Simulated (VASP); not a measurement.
# H10CO6 in VASP: notebook, part 2 of 2

VASP 6.6.1.

### Step 3. Molecular dynamics, PBE+D3(BJ)

Contents of INCAR:

```
PREC = Accurate ; ENCUT = 520
EDIFF = 1E-5 ; ISMEAR = -1
SIGMA = 0.02 ; LREAL = Auto
LASPH = True ; NELM = 60
ALGO = Normal ; ISIF = 2
LWAVE = False ; LCHARG = True
GGA = PE ; IVDW = 12
IBRION = 0 ; NSW = 40
POTIM = 0.5 ; TEBEG = 1000.0
TEEND = 1000.0 ; ISYM = 0
NELMIN = 4 ; RANDOM_SEED = 93389 0 0
MDALGO = 3 ; LANGEVIN_GAMMA = 20 20 20
```

Contents of KPOINTS:

```
Automatic mesh
0
Gamma
  1 1 1
```

Contents of POSCAR:

```
H10CO6
1.0
    5.4814800000      0.0000000000      0.0000000000
    0.0000000000      5.4814800000      0.0000000000
    0.0000000000      0.0000000000      5.4814800000
O H C
6 10 1
Direct
    0.0339912600      1.0482631100      0.0166293300
    0.8664781900      0.4015612000      0.6488436200
    0.2902018800      0.6987332700      0.1842077100
    0.6451755800      0.8104462200      0.8102180500
    0.4606347700      0.2519378600      0.0428384000
    0.4644751300      0.0994719300      0.4281146800
   -0.0926490800      0.9688723600     -0.0882773800
    0.1053762300      0.9043041300      0.1062743100
    0.9713315600      0.3279118800      0.7723505600
    0.7279516100      0.2892281100      0.6421376900
    0.4157434700      0.7096017600      0.0545301100
    0.2583673600      0.5258394000      0.2028436600
    0.7231283300      0.6596742200      0.7444050700
    0.5699061300      0.8939290500      0.6696808900
    0.2883378800      0.1794447900      0.0238526000
    0.7692288800      0.2069314300      0.2363709600
    0.5682068200      0.1837532700      0.2489062500
```

Potentials or basis: VASP PAW PBE potentials, release 64 (O, H, C).

Launch:

```
$ cat potpaw_PBE.64/O/POTCAR potpaw_PBE.64/H/POTCAR potpaw_PBE.64/C/POTCAR > POTCAR
$ mpirun -np 1 vasp_gam > vasp.out
```

OUTCAR:

```text
PREC = Accurate
   ENCUT = 520
   EDIFF = 1E-5
   ISMEAR = -1
   LREAL = Auto
   LASPH = True
   NELM = 60
   ISIF = 2
   GGA = PE
   IVDW = 12
   IBRION = 0
   NSW = 40
   POTIM = 0.5
   TEBEG = 1000.0
   ISYM = 0
   NELMIN = 4
 IVDW          = 12

 ion  position               nearest neighbor table
   1  0.034  0.048  0.017-   7 1.00   8 1.01
   2  0.866  0.402  0.649-   9 0.98  10 0.98
   3  0.290  0.699  0.184-  12 0.97  11 0.99
   4  0.645  0.810  0.810-  14 0.99  13 1.00
   5  0.461  0.252  0.043-  15 1.03  17 1.33
   6  0.464  0.099  0.428-  17 1.23
   7  0.907  0.969  0.912-   1 1.00
   8  0.105  0.904  0.106-   1 1.01
   9  0.971  0.328  0.772-   2 0.98
  10  0.728  0.289  0.642-   2 0.98
  11  0.416  0.710  0.055-   3 0.99
  12  0.258  0.526  0.203-   3 0.97
  13  0.723  0.660  0.744-   4 1.00
[... 351 lines left out ...]

--------------------------------------- Ionic step       38  -------------------------------------------

 number of electron      50.0000001 magnetization

------------------------ aborting loop because EDIFF is reached ----------------------------------------
[... 125 lines left out ...]
--------------------------------------- Ionic step       40  -------------------------------------------

 number of electron      50.0000005 magnetization

 Free energy of the ion-electron system (eV)
  ---------------------------------------------------
  ext. energy  EPLUGINS =         0.00000000
  ---------------------------------------------------
  free energy    TOTEN  =       -87.19510029 eV

  energy without entropy =      -87.19510029  energy(sigma->0) =      -87.19510029

 E-fermi :  -2.4740     XC(G=0):  -7.2276

 val. band max:       -3.0046916619   @ k =   0.0000   0.0000   0.0000
 cond. band min:       2.1453158645   @ k =   0.0000   0.0000   0.0000
 fundamental gap:      5.1500075264
 Fermi energy:        -2.4739852775

 k-point     1 :       0.0000    0.0000    0.0000
  band No.  band energies     occupation
      1     -23.8676      2.00000
      2     -22.5098      2.00000
      3     -21.8704      2.00000
      4     -21.7176      2.00000
      5     -21.4286      2.00000
      6     -20.9807      2.00000
[... 80 lines left out ...]
  ENERGY OF THE ELECTRON-ION-THERMOSTAT SYSTEM (eV)
  ---------------------------------------------------
% ion-electron   TOTEN  =       -87.907075  see above
  kinetic energy EKIN   =         1.993834
  kin. lattice  EKIN_LAT=         0.000000  (temperature  907.35 K)
  nose potential ES     =         0.000000
  nose kinetic   EPS    =         0.000000
  ---------------------------------------------------
  total energy   ETOTAL =       -85.913240 eV
```

Run time: 11 min. Hardware: 1 thread of Intel Xeon 8259CL, shared host; peak memory 0.28 GiB.

Results:

```
Dispersion energy per atom : -0.042 eV
```

Step by step:
| step | potential energy change (eV) | largest force (eV/Å) | pressure (GPa) | volume (Å³) | temperature (K) |
| --- | --- | --- | --- | --- | --- |
| 1 | 0.0000 | 0.4952 | 1.18 | 164.70 | 983 |
| 2 | 0.0248 | 1.1591 | 1.30 | 164.70 | 972 |
| 3 | 0.1148 | 2.4190 | 1.55 | 164.70 | 970 |
| 4 | 0.2410 | 3.4777 | 1.78 | 164.70 | 923 |
| 5 | 0.3471 | 3.8561 | 1.70 | 164.70 | 902 |
| 6 | 0.4269 | 3.9206 | 1.21 | 164.70 | 889 |
| 7 | 0.4699 | 3.3076 | 0.69 | 164.70 | 841 |
| 8 | 0.5136 | 3.0592 | 0.09 | 164.70 | 801 |
| 9 | 0.5875 | 3.4415 | -0.32 | 164.70 | 774 |
| 10 | 0.6842 | 3.7406 | -0.53 | 164.70 | 753 |
| 11 | 0.7956 | 3.9249 | -0.65 | 164.70 | 744 |
| 12 | 0.9034 | 4.0127 | -0.67 | 164.70 | 732 |
| 13 | 0.9920 | 3.9380 | -0.65 | 164.70 | 707 |
| 14 | 1.0595 | 3.8755 | -0.71 | 164.70 | 691 |
| 15 | 1.0903 | 3.7490 | -0.63 | 164.70 | 697 |
| 16 | 1.0504 | 3.4848 | -0.49 | 164.70 | 751 |
| 17 | 0.9639 | 3.2271 | -0.37 | 164.70 | 822 |
| 18 | 0.8477 | 2.9922 | -0.05 | 164.70 | 892 |
| 19 | 0.7314 | 2.5953 | 0.49 | 164.70 | 968 |
| 20 | 0.6489 | 2.3407 | 1.18 | 164.70 | 1008 |
| 21 | 0.6004 | 2.5414 | 1.92 | 164.70 | 1015 |
| 22 | 0.5941 | 2.2050 | 2.64 | 164.70 | 961 |
| 23 | 0.6544 | 2.7928 | 3.08 | 164.70 | 862 |
| 24 | 0.7495 | 4.3032 | 3.34 | 164.70 | 797 |
| 25 | 0.8323 | 5.0273 | 3.41 | 164.70 | 790 |
| 26 | 0.8791 | 4.7341 | 3.24 | 164.70 | 772 |
| 27 | 0.9113 | 3.5760 | 2.78 | 164.70 | 779 |
| 28 | 0.9593 | 2.7655 | 2.30 | 164.70 | 796 |
| 29 | 1.0394 | 3.0670 | 1.95 | 164.70 | 760 |
| 30 | 1.1398 | 3.5112 | 1.71 | 164.70 | 711 |
| 31 | 1.2764 | 4.3145 | 1.52 | 164.70 | 648 |
| 32 | 1.4043 | 4.8999 | 1.59 | 164.70 | 602 |
| 33 | 1.4932 | 5.2455 | 1.65 | 164.70 | 605 |
| 34 | 1.5471 | 5.3390 | 2.00 | 164.70 | 634 |
| 35 | 1.5490 | 5.1942 | 2.47 | 164.70 | 651 |
| 36 | 1.5089 | 4.8424 | 2.84 | 164.70 | 680 |
| 37 | 1.4386 | 4.1554 | 3.38 | 164.70 | 735 |
| 38 | 1.3573 | 3.4726 | 3.92 | 164.70 | 791 |
| 39 | 1.2835 | 3.3372 | 4.34 | 164.70 | 848 |
| 40 | 1.2458 | 3.1831 | 4.65 | 164.70 | 907 |

Caveat: the k points lie up to 1.15 Å⁻¹ apart.

### Step 4. Molecular dynamics, PBE+D3(BJ)

Contents of INCAR:

```
PREC     = Accurate       # precision mode
ENCUT    = 520            # plane-wave cutoff, eV
EDIFF    = 1E-5           # SCF threshold, eV
ISMEAR   = -1             # smearing method
SIGMA    = 0.02           # smearing width, eV
LREAL    = Auto         
LASPH    = True           # aspherical terms in the spheres
NELM     = 60             # most SCF steps
ALGO     = Normal         # electronic algorithm
ISIF     = 2              # what is computed and relaxed
LWAVE    = False          # write WAVECAR
LCHARG   = True           # write CHGCAR
GGA      = PE             # functional
IVDW     = 12             # dispersion correction
IBRION   = 0              # ionic algorithm
NSW      = 40             # ionic steps
POTIM    = 0.75           # step
TEBEG    = 1000.0       
TEEND    = 1000.0       
ISYM     = 0            
NELMIN   = 4            
RANDOM_SEED= 623053 0 0   
MDALGO   = 3            
LANGEVIN_GAMMA= 50 50 50
```

Contents of KPOINTS:

```
regular mesh
0
Gamma
  1 1 1
```

Contents of POSCAR:

```
H10CO6
1.0
    5.4814800000      0.0000000000      0.0000000000
    0.0000000000      5.4814800000      0.0000000000
    0.0000000000      0.0000000000      5.4814800000
O H C
6 10 1
Direct
    0.0036200300      1.1706312100      0.1530629100
    0.8997211300      0.4536900900      0.7168241100
    0.1837571200      0.7644518800      0.1714043200
    0.6470392500      0.9313028000      0.8340699100
    0.4194269100      0.3416717100      0.0491152800
    0.5381809400      0.2816811400      0.4483196600
   -0.0834667600      1.2347093000      0.0257891100
   -0.0615582200      0.9956622900      0.1786489600
    0.9080762300      0.4004493300      0.5540914200
    0.7583681700      0.5773323700      0.6812862000
    0.3187568900      0.8079416700      0.0744225700
    0.0763536700      0.6657825800      0.0628629800
    0.8282501500      0.8832984000      0.8447700200
    0.6128266400      1.0436747100      0.7170276100
    0.2768284400      0.2310291100      0.0266216900
    0.5858316500      0.5858689200      0.2500150300
    0.5088795800      0.4032880400      0.2622474500
```

Launch:

```
$ cat potpaw_PBE.64/O/POTCAR potpaw_PBE.64/H/POTCAR potpaw_PBE.64/C/POTCAR > POTCAR
$ mpirun -np 1 vasp_gam > vasp.out
```

It took 11 min on 1 thread of Intel Xeon 8259CL, shared host; peak memory 0.29 GiB.

Results (log left out):

```
Dispersion energy per atom : -0.042 eV
```

The path:
```csv
step,potential energy change (eV),largest force (eV/Å),pressure (GPa),volume (Å³),temperature (K)
1,0.0000,6.1554,3.02,164.70,987
2,-0.3561,4.1704,1.65,164.70,1065
3,-0.5828,2.9620,-0.41,164.70,1123
4,-0.4729,4.7191,-2.06,164.70,1102
5,-0.1424,6.3741,-2.58,164.70,1046
6,0.1088,7.5866,-1.85,164.70,999
7,0.1844,6.9764,-1.52,164.70,1010
8,0.1030,5.2200,-1.49,164.70,1061
9,0.0036,5.0358,-1.16,164.70,1201
10,-0.0024,4.4950,-0.05,164.70,1317
11,0.2285,5.1327,1.92,164.70,1237
12,0.5189,8.0742,3.52,164.70,1042
13,0.4445,7.4579,3.56,164.70,1000
14,-0.0144,6.1176,1.82,164.70,1183
15,-0.2804,3.5750,-0.29,164.70,1278
16,-0.1887,4.1955,-1.72,164.70,1246
17,0.0994,4.5676,-2.28,164.70,1106
18,0.3636,5.1125,-3.04,164.70,996
19,0.5867,5.5336,-2.92,164.70,983
20,0.5842,5.1944,-2.58,164.70,1026
21,0.4419,5.1328,-2.13,164.70,1068
22,0.3788,4.7108,-1.42,164.70,1149
23,0.3700,3.7153,-0.03,164.70,1182
24,0.4971,5.6224,1.59,164.70,1115
25,0.5148,5.4428,2.50,164.70,1118
26,0.2752,6.0292,2.19,164.70,1262
27,-0.0667,3.6889,0.25,164.70,1461
28,-0.2091,3.9472,-1.73,164.70,1541
29,-0.0859,3.7017,-3.26,164.70,1591
30,0.2195,4.2266,-4.46,164.70,1473
31,0.5195,5.4160,-4.38,164.70,1268
32,0.6475,6.0647,-3.41,164.70,1167
33,0.5173,5.2216,-2.24,164.70,1150
34,0.2689,4.6931,-0.50,164.70,1207
35,0.0791,5.6370,1.53,164.70,1288
36,0.1342,4.9122,3.81,164.70,1207
37,0.3879,10.1149,5.57,164.70,1050
38,0.4042,9.8263,6.14,164.70,1044
39,0.2219,9.5592,5.13,164.70,1197
40,0.0837,8.1947,3.38,164.70,1320
```

Caveat: the k points lie up to 1.15 Å⁻¹ apart.
